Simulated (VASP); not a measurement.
# Driving VASP from ASE on Al2Pt, part 2 of 4

Do ASE scripts that read Al2Pt from different structure formats give one answer, and do several routes find one equilibrium volume? All runs use r2SCAN. Left out of this account: 1 further run (self-consistent run: a reference on another mesh). The start is a cell from a database of measured crystal structures.

VASP 6.6.1; r2SCAN; plane waves and PAW (Al, Pt).

So far. Step 2 (Total energy, forces and stress (r2SCAN, through ASE)): The pressure is -0.76 GPa and the largest force 0.000 eV/Å, so the cell is not at a minimum at these settings.

The database entry behind the starting cell differs from later determinations by our own check (0.1 to 0.3 % short, probably kX units), so it need not match the best structure at ambient conditions.

**3. Total energy, forces and stress (r2SCAN, through ASE), try 2**

System of this step: Al2Pt. The structure is cubic, space group Fm-3m (No. 225). The conventional cell has a = 5.910 Å, b = 5.910 Å, c = 5.910 Å, α = 90.00°, β = 90.00°, γ = 90.00°. Al has 4 Pt at 2.56 Å nearest. Nearest to Pt lie 8 Al at 2.56 Å. Farther neighbours are not listed.

The single point through ASE, with the structure read from a CIF with its space group. The file expands to the conventional cell of 12 atoms, on a 4×4×4 mesh.

File run.py:

```python
import numpy as np
from ase.calculators.vasp import Vasp
from ase.io import read
from ase.dft.bandgap import bandgap

atoms = read('Al2Pt.cif')

calc = Vasp(
    xc='r2scan',
    pp='PBE',
    prec='Accurate',
    encut=400,
    ediff=1e-06,
    nelm=100,
    ismear=-1,
    sigma=0.05,
    lreal=False,
    algo='Normal',
    lasph=True,
    nbands=44,
    lorbit=11,
    lwave=False,
    lcharg=False,
    kpar=4,
    isif=2,
    pp_version='64',
    setups={'Al': '', 'Pt': ''},
    kpts=(4, 4, 4),
    gamma=True,
    txt='vasp.out',
)
atoms.calc = calc

print("energy (eV):", round(atoms.get_potential_energy(), 6))
print("Fermi level (eV):", round(calc.get_fermi_level(), 4))
print("forces (eV/A):")
print(np.round(atoms.get_forces(), 4))
print("stress (GPa, Voigt, tension positive):", np.round(atoms.get_stress() * 160.21766, 3))
gap, p1, p2 = bandgap(calc, direct=False)
print("gap on the mesh (eV):", round(gap, 4))
```

File Al2Pt.cif:

```cif
data_Al2Pt
_cell_length_a 5.91000000
_cell_length_b 5.91000000
_cell_length_c 5.91000000
_cell_angle_alpha 90.00000000
_cell_angle_beta 90.00000000
_cell_angle_gamma 90.00000000
_space_group_name_H-M_alt 'Fm-3m'
_space_group_name_Hall '-F 4 2 3'
_space_group_IT_number 225
loop_
_space_group_symop_operation_xyz
'x,y,z'
'-x,-y,-z'
'-y,x,z'
'y,-x,-z'
'-x,-y,z'
'x,y,-z'
'y,-x,z'
'-y,x,-z'
'x,-y,-z'
'-x,y,z'
'-y,-x,-z'
'y,x,z'
'-x,y,-z'
'x,-y,z'
'y,x,-z'
'-y,-x,z'
'z,x,y'
'-z,-x,-y'
'z,-y,x'
'-z,y,-x'
'z,-x,-y'
'-z,x,y'
'z,y,-x'
'-z,-y,x'
'-z,x,-y'
'z,-x,y'
'-z,-y,-x'
'z,y,x'
'-z,-x,y'
'z,x,-y'
'-z,y,x'
'z,-y,-x'
'y,z,x'
'-y,-z,-x'
'x,z,-y'
'-x,-z,y'
'-y,z,-x'
'y,-z,x'
'-x,z,y'
'x,-z,-y'
'-y,-z,x'
'y,z,-x'
'-x,-z,-y'
'x,z,y'
'y,-z,-x'
'-y,z,x'
'x,-z,y'
'-x,z,-y'
'x,y+1/2,z+1/2'
'-x,-y+1/2,-z+1/2'
'-y,x+1/2,z+1/2'
'y,-x+1/2,-z+1/2'
'-x,-y+1/2,z+1/2'
'x,y+1/2,-z+1/2'
'y,-x+1/2,z+1/2'
'-y,x+1/2,-z+1/2'
'x,-y+1/2,-z+1/2'
'-x,y+1/2,z+1/2'
'-y,-x+1/2,-z+1/2'
'y,x+1/2,z+1/2'
'-x,y+1/2,-z+1/2'
'x,-y+1/2,z+1/2'
'y,x+1/2,-z+1/2'
'-y,-x+1/2,z+1/2'
'z,x+1/2,y+1/2'
'-z,-x+1/2,-y+1/2'
'z,-y+1/2,x+1/2'
'-z,y+1/2,-x+1/2'
'z,-x+1/2,-y+1/2'
'-z,x+1/2,y+1/2'
'z,y+1/2,-x+1/2'
'-z,-y+1/2,x+1/2'
'-z,x+1/2,-y+1/2'
'z,-x+1/2,y+1/2'
'-z,-y+1/2,-x+1/2'
'z,y+1/2,x+1/2'
'-z,-x+1/2,y+1/2'
'z,x+1/2,-y+1/2'
'-z,y+1/2,x+1/2'
'z,-y+1/2,-x+1/2'
'y,z+1/2,x+1/2'
'-y,-z+1/2,-x+1/2'
'x,z+1/2,-y+1/2'
'-x,-z+1/2,y+1/2'
'-y,z+1/2,-x+1/2'
'y,-z+1/2,x+1/2'
'-x,z+1/2,y+1/2'
'x,-z+1/2,-y+1/2'
'-y,-z+1/2,x+1/2'
'y,z+1/2,-x+1/2'
'-x,-z+1/2,-y+1/2'
'x,z+1/2,y+1/2'
'y,-z+1/2,-x+1/2'
'-y,z+1/2,x+1/2'
'x,-z+1/2,y+1/2'
'-x,z+1/2,-y+1/2'
'x+1/2,y,z+1/2'
'-x+1/2,-y,-z+1/2'
'-y+1/2,x,z+1/2'
'y+1/2,-x,-z+1/2'
'-x+1/2,-y,z+1/2'
'x+1/2,y,-z+1/2'
'y+1/2,-x,z+1/2'
'-y+1/2,x,-z+1/2'
'x+1/2,-y,-z+1/2'
'-x+1/2,y,z+1/2'
'-y+1/2,-x,-z+1/2'
'y+1/2,x,z+1/2'
'-x+1/2,y,-z+1/2'
'x+1/2,-y,z+1/2'
'y+1/2,x,-z+1/2'
'-y+1/2,-x,z+1/2'
'z+1/2,x,y+1/2'
'-z+1/2,-x,-y+1/2'
'z+1/2,-y,x+1/2'
'-z+1/2,y,-x+1/2'
'z+1/2,-x,-y+1/2'
'-z+1/2,x,y+1/2'
'z+1/2,y,-x+1/2'
'-z+1/2,-y,x+1/2'
'-z+1/2,x,-y+1/2'
'z+1/2,-x,y+1/2'
'-z+1/2,-y,-x+1/2'
'z+1/2,y,x+1/2'
'-z+1/2,-x,y+1/2'
'z+1/2,x,-y+1/2'
'-z+1/2,y,x+1/2'
'z+1/2,-y,-x+1/2'
'y+1/2,z,x+1/2'
'-y+1/2,-z,-x+1/2'
'x+1/2,z,-y+1/2'
'-x+1/2,-z,y+1/2'
'-y+1/2,z,-x+1/2'
'y+1/2,-z,x+1/2'
'-x+1/2,z,y+1/2'
'x+1/2,-z,-y+1/2'
'-y+1/2,-z,x+1/2'
'y+1/2,z,-x+1/2'
'-x+1/2,-z,-y+1/2'
'x+1/2,z,y+1/2'
'y+1/2,-z,-x+1/2'
'-y+1/2,z,x+1/2'
'x+1/2,-z,y+1/2'
'-x+1/2,z,-y+1/2'
'x+1/2,y+1/2,z'
'-x+1/2,-y+1/2,-z'
'-y+1/2,x+1/2,z'
'y+1/2,-x+1/2,-z'
'-x+1/2,-y+1/2,z'
'x+1/2,y+1/2,-z'
'y+1/2,-x+1/2,z'
'-y+1/2,x+1/2,-z'
'x+1/2,-y+1/2,-z'
'-x+1/2,y+1/2,z'
'-y+1/2,-x+1/2,-z'
'y+1/2,x+1/2,z'
'-x+1/2,y+1/2,-z'
'x+1/2,-y+1/2,z'
'y+1/2,x+1/2,-z'
'-y+1/2,-x+1/2,z'
'z+1/2,x+1/2,y'
'-z+1/2,-x+1/2,-y'
'z+1/2,-y+1/2,x'
'-z+1/2,y+1/2,-x'
'z+1/2,-x+1/2,-y'
'-z+1/2,x+1/2,y'
'z+1/2,y+1/2,-x'
'-z+1/2,-y+1/2,x'
'-z+1/2,x+1/2,-y'
'z+1/2,-x+1/2,y'
'-z+1/2,-y+1/2,-x'
'z+1/2,y+1/2,x'
'-z+1/2,-x+1/2,y'
'z+1/2,x+1/2,-y'
'-z+1/2,y+1/2,x'
'z+1/2,-y+1/2,-x'
'y+1/2,z+1/2,x'
'-y+1/2,-z+1/2,-x'
'x+1/2,z+1/2,-y'
'-x+1/2,-z+1/2,y'
'-y+1/2,z+1/2,-x'
'y+1/2,-z+1/2,x'
'-x+1/2,z+1/2,y'
'x+1/2,-z+1/2,-y'
'-y+1/2,-z+1/2,x'
'y+1/2,z+1/2,-x'
'-x+1/2,-z+1/2,-y'
'x+1/2,z+1/2,y'
'y+1/2,-z+1/2,-x'
'-y+1/2,z+1/2,x'
'x+1/2,-z+1/2,y'
'-x+1/2,z+1/2,-y'
loop_
_atom_site_label
_atom_site_type_symbol
_atom_site_symmetry_multiplicity
_atom_site_Wyckoff_symbol
_atom_site_fract_x
_atom_site_fract_y
_atom_site_fract_z
_atom_site_occupancy
Al1 Al 8 c 0.2500000000 0.7500000000 0.7500000000 1
Pt1 Pt 4 a 0.0000000000 0.0000000000 0.0000000000 1
```

Potentials, in the order of the species: Al and Pt (PBE family, release 64).

Command:

```bash
export ASE_VASP_COMMAND="mpirun -np 4 vasp_std"
python run.py
```

Output:

```text
energy (eV): -271.557908
Fermi level (eV): 7.7236
forces (eV/A):
[[-0. -0.  0.]
 [-0.  0.  0.]
 [ 0. -0. -0.]
 [-0.  0.  0.]
 [-0. -0.  0.]
 [-0. -0.  0.]
 [ 0.  0.  0.]
 [-0. -0.  0.]
 [-0.  0.  0.]
 [ 0. -0. -0.]
 [ 0. -0.  0.]
 [ 0.  0. -0.]]
stress (GPa, Voigt, tension positive): [0.628 0.628 0.628 0.    0.    0.   ]
gap on the mesh (eV): 0.0
```

Run time: 33 s. Hardware: 4 MPI ranks of Intel Xeon 6975P-C (Granite Rapids), shared host; peak memory 1.1 GiB.

The INCAR that ASE wrote:

```
ENCUT = 400.000000
SIGMA = 0.050000
EDIFF = 1.00e-06
ALGO = Normal
METAGGA = R2SCAN
PREC = Accurate
ISIF = 2
ISMEAR = -1
KPAR = 4
LORBIT = 11
NBANDS = 44
NELM = 100
LASPH = .TRUE.
LCHARG = .FALSE.
LWAVE = .FALSE.
LREAL = .FALSE.
```

ASE turned this into the KPOINTS:

```
KPOINTS created by Atomic Simulation Environment
0
Gamma
4 4 4
0 0 0
```

vasp.out:

```text
[banner, memory and clock lines left out]
running    4 mpi-ranks, on    1 nodes
 distrk:  each k-point on    1 cores,    4 groups
 distr:  one band on    1 cores,    1 groups

 POSCAR found type information on POSCAR AlPt
 POSCAR found :  2 types and      12 ions
 [... a notice as in an earlier step ...]

 LDA part: xc-table for (None), standard interpolation
 POSCAR, INCAR and KPOINTS ok, starting setup
 FFT: planning ... GRIDC
 FFT: planning ... GRID_SOFT
 FFT: planning ... GRID
 WAVECAR not read
 entering main loop
       N       E                     dE             d eps       ncg     rms          rms(c)
DAV:   1     0.155033184249E+01    0.15503E+01   -0.23876E+04   880   0.106E+03
DAV:   2    -0.275198634071E+03   -0.27675E+03   -0.25659E+03  1036   0.210E+02
DAV:   3    -0.287267626036E+03   -0.12069E+02   -0.11781E+02  1056   0.400E+01
DAV:   4    -0.287425512414E+03   -0.15789E+00   -0.15755E+00  1048   0.525E+00
DAV:   5    -0.287428192809E+03   -0.26804E-02   -0.26799E-02  1024   0.728E-01    0.190E+01
DAV:   6    -0.271928073002E+03    0.15500E+02   -0.14381E+01   996   0.212E+01    0.720E+00
DAV:   7    -0.271598740627E+03    0.32933E+00   -0.14984E+00  1012   0.669E+00    0.413E+00
DAV:   8    -0.271593345798E+03    0.53948E-02   -0.13939E-01   924   0.178E+00    0.105E+00
DAV:   9    -0.271586993902E+03    0.63519E-02   -0.78178E-02   976   0.164E+00    0.430E-01
DAV:  10    -0.271586806819E+03    0.18708E-03   -0.35827E-03   988   0.324E-01    0.202E-01
DAV:  11    -0.271586791794E+03    0.15025E-04   -0.97664E-04   972   0.137E-01    0.190E-02
DAV:  12    -0.271586805032E+03   -0.13238E-04   -0.17960E-05   988   0.204E-02    0.125E-02
DAV:  13    -0.271586794073E+03    0.10959E-04   -0.36772E-06   836   0.972E-03    0.348E-03
DAV:  14    -0.271586795569E+03   -0.14963E-05   -0.19472E-07   512   0.200E-03    0.106E-03
DAV:  15    -0.271586794366E+03    0.12035E-05   -0.53951E-08   500   0.119E-03    0.392E-04
DAV:  16    -0.271586794351E+03    0.14441E-07   -0.94928E-09   496   0.457E-04
   1 F= -.27158679E+03 E0= -.27155791E+03  d E =-.577727E-01
```

From OUTCAR (step 3):

```text
  LATTYP: Found a simple cubic cell.
 ALAT       =     5.9100000000

The static configuration has the point symmetry O_h .

 Found     10 irreducible k-points:

   k-points           NKPTS =     10   k-points in BZ     NKDIM =     10   number of bands    NBANDS=     44

   dimension x,y,z NGX =    40 NGY =   40 NGZ =   40
   dimension x,y,z NGXF=    80 NGYF=   80 NGZF=   80

   ENCUT  =  400.0 eV  29.40 Ry    5.42 a.u.   9.64  9.64  9.64*2*pi/ulx,y,z

   NELECT =      64.0000    total number of electrons

 E-fermi :   7.7236

 k-point     1 :       0.0000    0.0000    0.0000
  band No.  band energies     occupation
    ...
     29       6.0827      2.00000
     30       6.0827      2.00000
     31       6.0827      2.00000
     32       6.0827      2.00000
     33       6.0827      2.00000
     34      11.3465      0.00000
     35      11.3465      0.00000
     36      11.3465      0.00000
     37      11.4632      0.00000
     38      11.5248      0.00000
    ...

 k-point     2 :       0.2500    0.0000    0.0000
  band No.  band energies     occupation
    ...
     29       5.6923      2.00000
     30       6.5794      2.00000
     31       6.5794      2.00000
     32       6.7931      2.00000
     33       6.7931      2.00000
     34      10.2260      0.00000
     35      10.2260      0.00000
     36      10.4723      0.00000
     37      11.3408      0.00000
     38      11.3997      0.00000
    ...

  Total       -0.8092071     -0.8092071     -0.8092071     -0.0000000      0.0000000     -0.0000000
  in kB       -6.2806966     -6.2806966     -6.2806966     -0.0000000      0.0000000     -0.0000000
  external PRESSURE =      -6.2806966 kB  Pullay stress =       0.0000000 kB

  energy-cutoff  :      400.00
  volume of cell :      206.43
      direct lattice vectors                 reciprocal lattice vectors
     5.910000000  0.000000000  0.000000000     0.169204738  0.000000000  0.000000000
     0.000000000  5.910000000  0.000000000     0.000000000  0.169204738  0.000000000
     0.000000000  0.000000000  5.910000000     0.000000000  0.000000000  0.169204738

 POSITION                                       TOTAL-FORCE (eV/Angst)
 -----------------------------------------------------------------------------------
      1.47750      4.43250      4.43250        -0.000000     -0.000000      0.000000
      4.43250      1.47750      1.47750        -0.000000      0.000000      0.000000
      1.47750      1.47750      4.43250         0.000000     -0.000000     -0.000000
      4.43250      4.43250      1.47750        -0.000000      0.000000      0.000000
      4.43250      1.47750      4.43250        -0.000000     -0.000000      0.000000
      1.47750      4.43250      1.47750        -0.000000     -0.000000      0.000000
      4.43250      4.43250      4.43250         0.000000      0.000000      0.000000
      1.47750      1.47750      1.47750        -0.000000     -0.000000      0.000000
      0.00000      0.00000      0.00000        -0.000000      0.000000      0.000000
      0.00000      2.95500      2.95500         0.000000     -0.000000     -0.000000
      2.95500      0.00000      2.95500         0.000000     -0.000000      0.000000
      2.95500      2.95500      0.00000         0.000000      0.000000     -0.000000
 -----------------------------------------------------------------------------------
    total drift:                               -0.000000     -0.000000     -0.000000

  FREE ENERGIE OF THE ION-ELECTRON SYSTEM (eV)
  ---------------------------------------------------
  free  energy   TOTEN  =      -271.5867943512 eV

  energy  without entropy=     -271.5290216928  energy(sigma->0) =     -271.55790802

 total charge
# of ion       s       p       d       tot
------------------------------------------
    1        0.398   0.377   0.000   0.775
    2        0.398   0.377   0.000   0.775
    3        0.398   0.377   0.000   0.775
    4        0.398   0.377   0.000   0.775
    5        0.398   0.377   0.000   0.775
    6        0.398   0.377   0.000   0.775
    7        0.398   0.377   0.000   0.775
    8        0.398   0.377   0.000   0.775
    9        0.829   0.738   8.161   9.728
   10        0.829   0.738   8.161   9.728
   11        0.829   0.738   8.161   9.728
   12        0.829   0.738   8.161   9.728
--------------------------------------------------
tot          6.500   5.966  32.643  45.109

[... 1 part as in an earlier step ...]

[... 7 further parts left out ...]
```

The k-mesh is coarse for a metal.

Numbers from this step:

- SCF cycles: 16
- electrons: 64
- bands: 44
- irreducible k-points: 10
- free energy (TOTEN): -271.5868 eV
- energy at zero smearing: -271.5579 eV
- Fermi energy: 7.724 eV
- pressure: -0.6281 GPa

The energy lies +9.55 meV an atom from the first script, since this cell and mesh sample the zone at other points.

[end of part 2 of 4]

[Lines on the potential files, build, host, timing and source positions are cut from VASP's logs without a mark.]

[Logs are printed without paths, hosts, clocks, repeated set-up lines and the standing remarks that a program may print on its own settings, such as how far it seeks lower states.]

[Hosts, paths, dates, database ids (printed as entryN), source tags and the programs' standing remarks are cut or masked in the printed files.]

[A measured line is paired with the nearest computed mode of its activity, which favours agreement.]

[In band tables of VASP the shares of atoms and orbitals are scaled to a sum of 1 inside the atoms' spheres.]
